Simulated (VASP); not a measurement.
All values below come from r2SCAN meta-GGA, VASP's PBE PAW potentials (set 64) (plane waves; VASP 6.6.1).

The input files of a VASP run:

POSCAR:
```
Fe2Si
1
    3.9009064681     0.0000000000     0.0000000000
   -1.9504532340     3.3782839858     0.0000000000
   -0.0000000000     0.0000000000     4.8210766379
Fe Si
4 2
Direct
  0.3333330000   0.6666670000   0.6789177671
  0.6666670000   0.3333330000   0.3210822329
  0.0000000000   0.0000000000   0.5000000000
  0.0000000000   0.0000000000   0.0000000000
  0.6666670000   0.3333330000   0.8193797969
  0.3333330000   0.6666670000   0.1806202031
```

File KPOINTS:
```
K-points
0
G
8 8 6
0 0 0
```

**INCAR**
```
SYSTEM = Fe2Si
PREC = Accurate; ENCUT = 400; LREAL = .FALSE.
LASPH = .TRUE.
EDIFF = 1E-6; NELM = 100; ALGO = Normal
LMAXMIX = 4; LMIXTAU = .TRUE.
ISMEAR = 1; SIGMA = 0.1
METAGGA = R2SCAN
ISPIN = 2
IBRION = 2; NSW = 60; ISIF = 3
EDIFFG = -0.02
LWAVE = .FALSE.; LCHARG = .FALSE.; LORBIT = 10
```

POTCAR, in this order: Fe Si (PBE.64 set). Program: vasp_std. The INCAR's line for the spin-polarised start is left out here.

Problem. What will the output report for the number of irreducible k-points (NKPTS), largest plane-wave count, number of space-group operations, FFT grid (NGX, NGY, NGZ)?

Solution. 
```json
{
 "number of irreducible k-points (NKPTS)": "50",
 "largest_plane_wave_count": "1172",
 "number_of_space_group_operations": "12",
 "FFT grid (NGX, NGY, NGZ)": "28 × 28 × 32"
}
```

The structure comes from a computed database's Fe2Si entry (P-3m1); how it stands against other phases isn't given here. This run relaxes it. Symmetry was kept, so distortions that lower it aren't found. The start is the result of an earlier pass.
